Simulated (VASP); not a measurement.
VASP runs on Cu₄KAs₂ (space group R-3m) share one base input (PBEsol GGA, plane waves, VASP's PBE PAW potentials (set 64)) and change the settings named in each case.

KPOINTS:
```
kpoints
0
gamma
5 5 5
```

INCAR:
```
SYSTEM = K(Cu2As)2
PREC = Accurate
ENCUT = 300
EDIFF = 1E-6
NELM = 100
ALGO = Normal
LREAL = .FALSE.
LASPH = .TRUE.
ISMEAR = -1
SIGMA = 0.05
GGA = PS
LMAXMIX = 4
LWAVE = .FALSE.
LCHARG = .FALSE.
ISIF = 2
```

**POSCAR**
```
K(Cu2As)2
1.0
  2.0434350000   1.1797780000   8.6222530000
 -2.0434350000   1.1797780000   8.6222530000
  0.0000000000  -2.3595550000   8.6222530000
K Cu As
1 4 2
Direct
  0.0000000000   0.0000000000   0.0000000000
  0.8546770000   0.8546770000   0.8546770000
  0.1453230000   0.1453230000   0.1453230000
  0.5533930000   0.5533930000   0.5533930000
  0.4466070000   0.4466070000   0.4466070000
  0.7591870000   0.7591870000   0.7591870000
  0.2408130000   0.2408130000   0.2408130000
```

POTCAR, in this order: K_sv Cu As (PBE.64 set). Program: vasp_std.

```csv
change,E(σ→0) (eV/atom),pressure (GPa),−TS (eV)
base run,-4.2659,-2.36,-0.0168
"GGA removed, POTCAR K_sv Cu As (LDA.64 set)",-4.5791,-5.61,-0.0168
"GGA_COMPAT = .FALSE., LNONCOLLINEAR = .TRUE., LSORBIT = .TRUE., MAGMOM = 0.0 0.0 0.0 0.0 0.0 0.0 0.0 0.0 0.0 0.0 0.0 0.0 0.0 0.0 0.0 0.0 0.0 0.0 0.0 0.0 0.0, program vasp_ncl",-4.2730,-2.35,-0.0168
KPOINTS 1×1×1 Γ-centred mesh,-1.6001,26.57,-0.2384
```
 Energies of different potentials or functionals have different zeros.  At 300 eV the pressure can carry a Pulay error.

Left out are runs that ran out of time, are held back, or changed the cell or the kind of run, fixed moments of cells without a moment, rows past the twelfth, gaps on odd meshes, pressures of charged cells and columns that move by less than the noise.

The structure comes from a computed database's Cu4KAs2 entry; how it stands against other phases isn't given here. The cell was not relaxed at this level.
